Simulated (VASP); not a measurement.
These are PBE GGA, VASP's PBE PAW potentials (set 64) (plane waves; VASP 6.6.1) values and carry that method's errors.

A VASP calculation is set up with these files.

File KPOINTS:
```
Regular mesh
0
Gamma
 9 9 9
```

### INCAR
```
ALGO = Normal
EDIFF = 1E-6
ENCUT = 600
GGA = PE
ISIF = 2
ISMEAR = 0
LASPH = .True.
LCHARG = .False.
LMAXMIX = 6
LREAL = .False.
LWAVE = .False.
NELM = 100
PREC = Accurate
SIGMA = 0.1
SYSTEM = TaN
```

### POSCAR
```
TaN
1
    0.0000000000     2.2345440000     2.2345440000
    2.2345440000     0.0000000000     2.2345440000
    2.2345440000     2.2345440000     0.0000000000
Ta N
1 1
Direct
  0.5000000000   0.5000000000   0.5000000000
  0.0000000000   0.0000000000   0.0000000000
```

POTCAR, in this order: Ta_pv N (PBE.64 set). Program: vasp_std.

Unless said otherwise, spin-orbit coupling is left out, though it shifts the bands of the heavy elements here.

Problem. Predict the energy per atom (σ→0), pressure, band gap (on the k-mesh).

Solution. 
```yaml
energy per atom (σ→0): -10.904 eV/atom
band gap (on the k-mesh): none (metal, semimetal or under 0.01 eV)
pressure: -10.23 GPa
```

File OSZICAR:
```
...
DAV:   6    -0.219528081710E+02    0.28947E+01   -0.12901E+01  1008   0.337E+01    0.924E+00
DAV:   7    -0.218445361317E+02    0.10827E+00   -0.52368E-01   944   0.674E+00    0.634E+00
DAV:   8    -0.218161157181E+02    0.28420E-01   -0.17132E-01   996   0.413E+00    0.118E+00
DAV:   9    -0.218101715114E+02    0.59442E-02   -0.28064E-02   968   0.142E+00    0.371E-01
DAV:  10    -0.218100189030E+02    0.15261E-03   -0.18975E-03   972   0.450E-01    0.104E-01
DAV:  11    -0.218099552486E+02    0.63654E-04   -0.18351E-04   988   0.124E-01    0.123E-02
DAV:  12    -0.218099551242E+02    0.12444E-06   -0.70801E-06   916   0.276E-02
   1 F= -.21809955E+02 E0= -.21807253E+02  d E =-.540525E-02
```

The structure comes from a computed database's TaN entry; how it stands against other phases isn't given here. The cell was scaled from that entry and not relaxed, so the negative pressure reflects a stretched rocksalt cell. The run is one of a series of settings (ENCUT = 600 against the base run), some of them coarse on purpose.
